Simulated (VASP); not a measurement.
Output of a VASP run:

OSZICAR:
```
       N       E                     dE             d eps       ncg     rms          rms(c)
DAV:   1     0.180711523627E+03    0.18071E+03   -0.11537E+04   896   0.134E+03
DAV:   2    -0.465306891522E+01   -0.18536E+03   -0.18370E+03  1192   0.298E+02
DAV:   3    -0.146799859546E+02   -0.10027E+02   -0.10015E+02  1576   0.657E+01
DAV:   4    -0.148963168386E+02   -0.21633E+00   -0.21628E+00  1248   0.825E+00
DAV:   5    -0.149007492120E+02   -0.44324E-02   -0.44323E-02  1384   0.934E-01    0.112E+01
DAV:   6    -0.125576260377E+02    0.23431E+01   -0.12843E+01  1016   0.166E+01    0.426E+00
DAV:   7    -0.125582698305E+02   -0.64379E-03   -0.60512E-01  1192   0.481E+00    0.228E+00
DAV:   8    -0.125724032540E+02   -0.14133E-01   -0.10562E-01  1208   0.225E+00    0.560E-01
DAV:   9    -0.125774520491E+02   -0.50488E-02   -0.11196E-02  1192   0.858E-01    0.224E-01
DAV:  10    -0.125782694789E+02   -0.81743E-03   -0.14796E-03  1320   0.365E-01    0.729E-02
DAV:  11    -0.125782905116E+02   -0.21033E-04   -0.13653E-04  1128   0.837E-02    0.228E-02
DAV:  12    -0.125782969108E+02   -0.63992E-05   -0.26593E-05  1240   0.470E-02    0.104E-02
DAV:  13    -0.125782974921E+02   -0.58137E-06   -0.35676E-06  1264   0.179E-02    0.303E-03
DAV:  14    -0.125782976891E+02   -0.19693E-06   -0.25181E-07  1080   0.440E-03    0.846E-04
DAV:  15    -0.125782978198E+02   -0.13071E-06   -0.73390E-08   824   0.231E-03    0.375E-04
DAV:  16    -0.125782977990E+02    0.20774E-07   -0.61239E-09   632   0.731E-04
   1 F= -.12578298E+02 E0= -.12578298E+02  d E =0.000000E+00
```

### OUTCAR
```
------------------------ aborting loop because EDIFF is reached ----------------------------------------
  FORCE on cell =-STRESS in cart. coord.  units (eV):
  Direction    XX          YY          ZZ          XY          YZ          ZX
  --------------------------------------------------------------------------------------
  Total       -0.0577427     -0.0577427      0.0392454      0.0000000      0.0000000     -0.0000000
  in kB       -1.0785809     -1.0785810      0.7330686      0.0000000      0.0000000     -0.0000000
  external PRESSURE =      -0.4746978 kB  Pullay stress =       0.0000000 kB
  volume of cell :       85.77
      direct lattice vectors                 reciprocal lattice vectors
     1.962973455 -3.399970015  0.000000000     0.254715620 -0.147060120  0.000000000
     1.962973455  3.399970015  0.000000000     0.254715620  0.147060120  0.000000000
     0.000000000  0.000000000  6.425923100     0.000000000  0.000000000  0.155619665
  FREE ENERGIE OF THE ION-ELECTRON SYSTEM (eV)
  ---------------------------------------------------
  free  energy   TOTEN  =       -12.5782977990 eV

  energy  without entropy=      -12.5782977990  energy(sigma->0) =      -12.57829780

 total charge

# of ion       s       p       d       tot
------------------------------------------
    1        2.160   5.986   1.399   9.545
    2        1.468   2.387   0.022   3.877
    3        1.468   2.387   0.022   3.877
--------------------------------------------------
tot          5.095  10.761   1.443  17.299

 Electric field gradients after diagonalization (V/A^2)
 (convention: |V_zz| > |V_xx| > |V_yy|)
----------------------------------------------------------------------
 ion       V_xx      V_yy      V_zz     asymmetry (V_yy - V_xx)/ V_zz
----------------------------------------------------------------------
   1       9.137     9.136   -18.273       0.000
   2       3.020     3.019    -6.040       0.000
   3       3.020     3.019    -6.040       0.000
```
(Selected blocks of OUTCAR.)

File POSCAR:
```
ZrSe2
1
    1.9629734554    -3.3999700147     0.0000000000
    1.9629734554     3.3999700147     0.0000000000
    0.0000000000     0.0000000000     6.4259230997
Zr Se
1 2
Direct
  0.0000000000   0.0000000000   0.0000000000
  0.3333330000   0.6666670000   0.2467142228
  0.6666670000   0.3333330000   0.7532857772
```

Problem. Write an INCAR and KPOINTS that could have produced this output.

Solution. One answer among several that fit: the input of the run itself, vdW-DF2, plane waves, VASP's PBE PAW potentials (set 64).

INCAR:
```
AGGAC = 0.0
ALGO = Normal
EDIFF = 1E-7
ENCUT = 520
GGA = ML
ISIF = 2
ISMEAR = -5
LASPH = .TRUE.
LCHARG = .TRUE.
LEFG = .TRUE.
LMAXMIX = 4
LORBIT = 11
LREAL = .FALSE.
LUSE_VDW = .TRUE.
LWAVE = .FALSE.
NEDOS = 601
NELM = 100
PREC = Accurate
SYSTEM = ZrSe2
ZAB_VDW = -1.8867
```

KPOINTS:
```
K-points
0
Gamma
7 7 4
0 0 0
```

POTCAR, in this order: Zr_sv Se (PBE.64 set). Program: vasp_std.

The compound is ZrSe2 in the 1T layered structure. It was relaxed first, which changed the volume by +13 %.
